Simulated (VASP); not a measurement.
# TeWS in VASP: notebook

The runs below take TeWS through single point, with PBE+D3(BJ).

Everything below comes from runs of VASP 6.6.1. Logs are shortened: lines on timing, memory, paths and dates and some standing lists are left out, and cuts for length are marked.

## Step 1: The slab as given

The cell holds a slab with vacuum, 3 atoms: a = 3.330 Å, b = 3.330 Å, c = 32.000 Å, α = 90.00°, β = 90.00°, γ = 120.00°.

The cell was built by a generator and needn't be a form met in nature.

## Step 2: Single point, PBE+D3(BJ)

File INCAR:

```
SYSTEM = TeWS
ALGO = Normal
DIPOL = 0.5 0.5 0.500
EDIFF = 1E-6
ENCUT = 520
GGA = PE
IDIPOL = 3
ISIF = 2
ISMEAR = 0
IVDW = 12
LASPH = .True.
LCHARG = .True.
LDIPOL = .True.
LELF = .True.
LREAL = .False.
LVACPOTAV = .True.
LVHAR = .True.
LWAVE = .False.
NBANDS = 20
NELM = 60
PREC = Accurate
SIGMA = 0.02
```

File KPOINTS:

```
k-points
0
Gamma
  9 9 1
  0 0 0
```

File POSCAR:

```
TeWS
1.0
    3.3296719274      0.0000000000      0.0000000000
   -1.6648359637      2.8835804754      0.0000000000
    0.0000000000      0.0000000000     32.0000000000
W S Te
1 1 1
Direct
    0.0000000000      0.0000000000      0.5044887143
    0.3333333333      0.6666666667      0.5509815337
    0.3333333333      0.6666666667      0.4445297520
```

Potentials or basis: VASP PAW PBE potentials, release 64 (W_sv, S, Te).

The run is started by

```
$ cat potpaw_PBE.64/W_sv/POTCAR potpaw_PBE.64/S/POTCAR potpaw_PBE.64/Te/POTCAR > POTCAR
$ mpirun -np 1 vasp_std > vasp.out
```

OUTCAR:

```text
SYSTEM = TeWS
   EDIFF = 1E-6
   ENCUT = 520
   GGA = PE
   ISIF = 2
   ISMEAR = 0
   IVDW = 12
   LASPH = .True.
   LREAL = .False.
   NELM = 60
   PREC = Accurate
 IVDW          = 12

 ion  position               nearest neighbor table
   1  0.000  0.000  0.504-   2 2.43   2 2.43   2 2.43   3 2.72   3 2.72   3 2.72
   2  0.333  0.667  0.551-   1 2.43   1 2.43   1 2.43
   3  0.333  0.667  0.445-   1 2.72   1 2.72   1 2.72

  LATTYP: Found a hexagonal cell.
 ALAT       =     3.3296719274
 C/A-ratio  =     9.6105564445

  Lattice vectors:

 A1 = (   3.3296719274,   0.0000000000,   0.0000000000)
 A2 = (  -1.6648359637,   2.8835804754,   0.0000000000)
 A3 = (   0.0000000000,   0.0000000000,  32.0000000000)

Analysis of symmetry for initial positions (statically):
=====================================================================
 Subroutine PRICEL returns:
 Original cell was already a primitive cell.

 Routine SETGRP: Setting up the symmetry group for a
 hexagonal supercell.

 Subroutine GETGRP returns: Found  6 space group operations
 (whereof  6 operations were pure point group operations)
 out of a pool of 24 trial point group operations.

The static configuration has the point symmetry C_3v.

Analysis of symmetry for dynamics (positions and initial velocities):
=====================================================================
 Subroutine PRICEL returns:
 Original cell was already a primitive cell.

 Routine SETGRP: Setting up the symmetry group for a
 hexagonal supercell.

 Subroutine GETGRP returns: Found  6 space group operations
 (whereof  6 operations were pure point group operations)
 out of a pool of 24 trial point group operations.

The dynamic configuration has the point symmetry C_3v.

 Subroutine INISYM returns: Found  6 space group operations
 (whereof  6 operations are pure point group operations),
 and found     1 'primitive' translations

----------------------------------------------------------------------------------------

                                     Primitive cell

  volume of cell :     307.2441

  direct lattice vectors                    reciprocal lattice vectors
     3.329671927  0.000000000  0.000000000     0.300329889  0.173395542  0.000000000
    -1.664835964  2.883580475  0.000000000     0.000000000  0.346791084  0.000000000
     0.000000000  0.000000000 32.000000000     0.000000000  0.000000000  0.031250000

  length of vectors
     3.329671927  3.329671927 32.000000000     0.346791084  0.346791084  0.031250000

  position of ions in fractional coordinates (direct lattice)
     0.000000000  0.000000000  0.504488714
     0.333333333  0.666666667  0.550981534
     0.333333333  0.666666667  0.444529752

  ion indices of the primitive-cell ions
   primitive index   ion index
                 1           1
                 2           2
                 3           3

----------------------------------------------------------------------------------------

 KPOINTS: k-points

Automatic generation of k-mesh.
 Grid dimensions read from file:
 generate k-points for:    9    9    1

 Generating k-lattice:

  Cartesian coordinates                     Fractional coordinates (reciprocal lattice)
     0.033369988  0.019266171  0.000000000     0.111111111 -0.000000000  0.000000000
     0.000000000  0.038532343  0.000000000     0.000000000  0.111111111  0.000000000
     0.000000000  0.000000000  0.031250000     0.000000000  0.000000000  1.000000000

  Length of vectors
     0.038532343  0.038532343  0.031250000

  Shift w.r.t. Gamma in fractional coordinates (k-lattice)
     0.000000000  0.000000000  0.000000000

 Subroutine IBZKPT returns following result:
 ===========================================

 Found     12 irreducible k-points:

 Following reciprocal coordinates:
            Coordinates               Weight
  0.000000  0.000000  0.000000      1.000000
  0.111111 -0.000000  0.000000      6.000000
  0.222222 -0.000000  0.000000      6.000000
  0.333333  0.000000  0.000000      6.000000
  0.444444 -0.000000  0.000000      6.000000
  0.111111  0.111111  0.000000      6.000000
  0.222222  0.111111  0.000000     12.000000
  0.333333  0.111111  0.000000     12.000000
  0.444444  0.111111  0.000000      6.000000
  0.222222  0.222222  0.000000      6.000000
  0.333333  0.222222  0.000000     12.000000
  0.333333  0.333333  0.000000      2.000000
   k-points           NKPTS =     12   k-points in BZ     NKDIM =     12   number of bands    NBANDS=     20
   number of dos      NEDOS =    301   number of ions     NIONS =      3
   total plane-waves  NPLWV = 188160
   dimension x,y,z NGX =    28 NGY =   28 NGZ =  240
   dimension x,y,z NGXF=    56 NGYF=   56 NGZF=  480
   ions per type =               1   1   1
   NGX,Y,Z   is equivalent  to a cutoff of  13.98, 13.98, 12.47 a.u.
   NGXF,Y,Z  is equivalent  to a cutoff of  27.96, 27.96, 24.94 a.u.
 SYSTEM =  TeWS
   PREC   = accura    normal or accurate (medium, high low for compatibility)
   ISTART =      0    job   : 0-new  1-cont  2-samecut
   ICHARG =      2    charge: 1-file 2-atom 10-const
   ISPIN  =      1    spin polarized calculation?
   LNONCOLLINEAR =      F non collinear calculations
   LSORBIT =      F    spin-orbit coupling
   LASPH  =      T    aspherical Exc in radial PAW
   ENCUT  =  520.0 eV  38.22 Ry    6.18 a.u.   6.19  6.19 59.50*2*pi/ulx,y,z
   NELM   =     60;   NELMIN=  2; NELMDL= -5     # of ELM steps
   EDIFF  = 0.1E-05   stopping-criterion for ELM
   LREAL  =      F    real-space projection
   EDIFFG = 0.1E-04   stopping-criterion for IOM
   NSW    =      0    number of steps for IOM
   IBRION =     -1    ionic relax: 0-MD 1-quasi-New 2-CG
   NFREE  =      0    steps in history (QN), initial steepest desc. (CG)
   ISIF   =      2    stress and relaxation
   ISYM   =      2    0-nonsym 1-usesym 2-fastsym
   POTIM  = 0.5000    time-step for ionic-motion
   TEBEG  =    0.0;   TEEND  =   0.0 temperature during run
   PSTRESS=    0.0 pullay stress
   NELECT =      26.0000    total number of electrons
   NUPDOWN=      -1.0000    fix difference up-down
   EMIN   =  10.00;   EMAX   =-10.00  energy-range for DOS
   EFERMI =   0.00;   METHOD = LEGACY
   ISMEAR =     0;   SIGMA  =   0.02  broadening in eV -4-tet -1-fermi 0-gaus
   EFERMI_NEDOS =   21; number of points for ismear=-14 and -15
   IALGO  =     38    algorithm
   IMIX   =      4    mixing-type and parameters
     AMIX     =   0.40;   BMIX     =  1.00
     AMIX_MAG =   1.60;   BMIX_MAG =  1.00
  volume/ion in A,a.u.               =     102.41       691.13
  Fermi-wavevector in a.u.,A,eV,Ry     =   0.718739  1.358221  7.028583  0.516586
  Thomas-Fermi vector in A             =   1.807755
   LORBIT       =      0    0 simple, 1 ext, 2 COOP (PROOUT), +10 PAW based schemes
   GGA     = PE    functional components
   LHFCALC =     F    Hartree Fock is set to
   AEXX    =    0.0000 exact exchange contribution
   IVDW    =    12    specifies the selected vdW correction
   LEPSILON=     F    determine dielectric tensor
   LRPA    =     F    only Hartree local field effects (RPA)
 non-spin polarized calculation
 Gauss-broadening in eV      SIGMA  =   0.02
  energy-cutoff  :      520.00
  volume of cell :      307.24
 maximum number of plane-waves:      8316
 NGX is ok and might be reduce to    28
   NGX = 13   NGY = 13   NGZ =119

 number of electron      25.9999998 magnetization

 dipolmoment           0.000000      0.000000      0.074188 electrons x Angstroem

 Free energy of the ion-electron system (eV)
  ---------------------------------------------------
  ext. energy  EPLUGINS =         0.00000000
  ---------------------------------------------------
  free energy    TOTEN  =       -21.31717577 eV

  energy without entropy =      -21.31717577  energy(sigma->0) =      -21.31717577

 E-fermi :  -2.2810     XC(G=0):  -2.5821

 val. band max:       -2.4156173174   @ k =   0.0000   0.0000   0.0000
 cond. band min:      -0.9903760842   @ k =   0.3333   0.3333   0.0000
 fundamental gap:      1.4252412333
 Fermi energy:        -2.2809677057

 k-point     1 :       0.0000    0.0000    0.0000
  band No.  band energies     occupation
      1     -76.4502      2.00000
      2     -40.7028      2.00000
      3     -40.5702      2.00000
      4     -40.5702      2.00000
      5     -16.5707      2.00000
      6     -15.2276      2.00000
[... 12 lines left out ...]
     19       2.0871      0.00000
     20       2.5813      0.00000

 k-point     2 :       0.1111   -0.0000    0.0000
  band No.  band energies     occupation
      1     -76.4492      2.00000
      2     -40.6984      2.00000
      3     -40.5943      2.00000
      4     -40.5759      2.00000
      5     -16.3882      2.00000
      6     -15.1073      2.00000
[... 12 lines left out ...]
     19       2.3282      0.00000
     20       2.9418      0.00000

 k-point     3 :       0.2222   -0.0000    0.0000
  band No.  band energies     occupation
      1     -76.4467      2.00000
      2     -40.6873      2.00000
      3     -40.6547      2.00000
      4     -40.5903      2.00000
      5     -15.9055      2.00000
      6     -14.7419      2.00000
[... 12 lines left out ...]
     19       2.9926      0.00000
     20       3.5873      0.00000

 k-point     4 :       0.3333    0.0000    0.0000
  band No.  band energies     occupation
      1     -76.4438      2.00000
      2     -40.7228      2.00000
      3     -40.6744      2.00000
      4     -40.6066      2.00000
      5     -15.3446      2.00000
      6     -14.1166      2.00000
[... 153 lines left out ...]
 k-point    11 :       0.3333    0.2222    0.0000
  band No.  band energies     occupation
      1     -76.4411      2.00000
      2     -40.7427      2.00000
      3     -40.6660      2.00000
      4     -40.6625      2.00000
      5     -14.8544      2.00000
      6     -13.1164      2.00000
[... 12 lines left out ...]
     19       4.5645      0.00000
     20       5.0214      0.00000

 k-point    12 :       0.3333    0.3333    0.0000
  band No.  band energies     occupation
      1     -76.4406      2.00000
      2     -40.7221      2.00000
      3     -40.7014      2.00000
      4     -40.6603      2.00000
      5     -14.7680      2.00000
      6     -12.8698      2.00000
[... 12 lines left out ...]
     19       3.6741      0.00000
     20       6.1589      0.00000

------------------------ aborting loop because EDIFF is reached ----------------------------------------

 Edisp (eV)   -1.05253

 E8    (eV) :    -0.5028

  FORCE on cell =-STRESS in cart. coord.  units (eV):
  Direction    XX          YY          ZZ          XY          YZ          ZX
  --------------------------------------------------------------------------------------
  -------------------------------------------------------------------------------------
  Total      -0.00063    -0.00063     0.01565     0.00000    -0.00000     0.00000
  in kB      -0.00327    -0.00327     0.08160     0.00000    -0.00000     0.00000
  external pressure =        0.03 kB  Pullay stress =        0.00 kB

 VOLUME and BASIS-vectors are now :
 -----------------------------------------------------------------------------
  energy-cutoff  :      520.00
  volume of cell :      307.24
      direct lattice vectors                 reciprocal lattice vectors
     3.329671927  0.000000000  0.000000000     0.300329889  0.173395542  0.000000000
    -1.664835964  2.883580475  0.000000000     0.000000000  0.346791084  0.000000000
     0.000000000  0.000000000 32.000000000     0.000000000  0.000000000  0.031250000

 POSITION                                       TOTAL-FORCE (eV/Angst)
 -----------------------------------------------------------------------------------
      0.00000      0.00000     16.14364         0.000000      0.000000      0.009711
     -0.00000      1.92239     17.63141         0.000000     -0.000000      0.004881
     -0.00000      1.92239     14.22495        -0.000000      0.000000     -0.014592
 -----------------------------------------------------------------------------------
    total drift:                                0.000000     -0.000000     -0.000026

  FREE ENERGIE OF THE ION-ELECTRON SYSTEM (eV)
  ---------------------------------------------------
  free  energy   TOTEN  =       -22.3697089099 eV

  energy  without entropy=      -22.3697089099  energy(sigma->0) =      -22.36970891

 vacuum level on the upper side and lower side of the slab         3.322         1.924
```

It took 1.8 min on 1 thread of Intel Xeon Platinum 8488C (Sapphire Rapids), shared host; peak memory 0.51 GiB.

What came out:

* Free energy: -22.3697 eV
* Largest force: 0.015 eV/Å
* Band gap on the k mesh: 1.43 eV, indirect (least direct gap 1.67 eV)
* Dispersion energy per atom: -0.351 eV
* Ionisation potential of the upper face: 5.74 eV

Forces in eV/Å, atoms in the order of the input:
```
W    0.000  0.000  0.010
S    0.000  0.000  0.005
Te   0.000  0.000 -0.015
```

Levels at points of the mesh, in eV from the valence-band top:
| k point | band 10 | band 11 | band 12 | band 13 | band 14 | band 15 | band 16 | band 17 |
| --- | --- | --- | --- | --- | --- | --- | --- | --- |
| (0.00, 0.00, 0.00) | -2.76 | -0.83 | -0.83 | 0.00 | 2.76 | 2.76 | 3.62 | 3.83 |

Caveat: spin-orbit coupling is left out, which moves the levels of the heavy elements. A hybrid or GW would open this gap; PBE tends to underestimate it.

## Step 3: Single point, PBE+D3(BJ)

File INCAR:

```
SYSTEM = TeWS
  PREC = Accurate
  ENCUT = 520
  EDIFF = 1E-7
  ISMEAR = 0
  SIGMA = 0.02
  LREAL = .FALSE.
  LASPH = .TRUE.
  NELM = 60
  ALGO = Normal
  ISIF = 2
  LWAVE = .FALSE.
  LCHARG = .FALSE.
  LDIPOL = .TRUE.
  IDIPOL = 3
  DIPOL = 0.5 0.5 0.500
  GGA = PE
  IVDW = 12
  NBANDS = 20
```

File KPOINTS:

```
regular mesh
0
G
  9 9 1
  0 0 0
```

File POSCAR:

```
TeWS
1.0
    3.3300373367      0.0000000000      0.0000000000
   -1.6650186684      2.8838969291      0.0000000000
    0.0000000000      0.0000000000     32.0000000000
W S Te
1 1 1
Direct
    0.0000000000      0.0000000000      0.5044924106
    0.3333333333      0.6666666667      0.5509731279
    0.3333333333      0.6666666667      0.4445344615
```

Potentials or basis: VASP PAW PBE potentials, release 64 (W_sv, S, Te).

The run is started by

```
$ cat potpaw_PBE.64/W_sv/POTCAR potpaw_PBE.64/S/POTCAR potpaw_PBE.64/Te/POTCAR > POTCAR
$ mpirun -np 1 vasp_std > vasp.out
```

Run time: 2.2 min. Hardware: 1 thread of Intel Xeon Platinum 8488C (Sapphire Rapids), shared host; peak memory 0.46 GiB.

The run converged. Its results:

* Free energy: -22.3697 eV
* Largest force: 0.013 eV/Å
* Band gap on the k mesh: 1.42 eV, indirect (least direct gap 1.67 eV)
* Dispersion energy per atom: -0.351 eV

Forces in eV/Å, atoms in the order of the input:
```
W    0.000  0.000  0.005
S    0.000  0.000  0.009
Te   0.000  0.000 -0.013
```

Levels at points of the mesh, in eV from the valence-band top:
```
           k point  band 11  band 12  band 13  band 14  band 15  band 16
(0.00, 0.00, 0.00)    -0.84    -0.84     0.00     2.76     2.76     3.62
```

Caveat: spin-orbit coupling is left out, which moves the levels of the heavy elements.

[end of part 1 of 2]
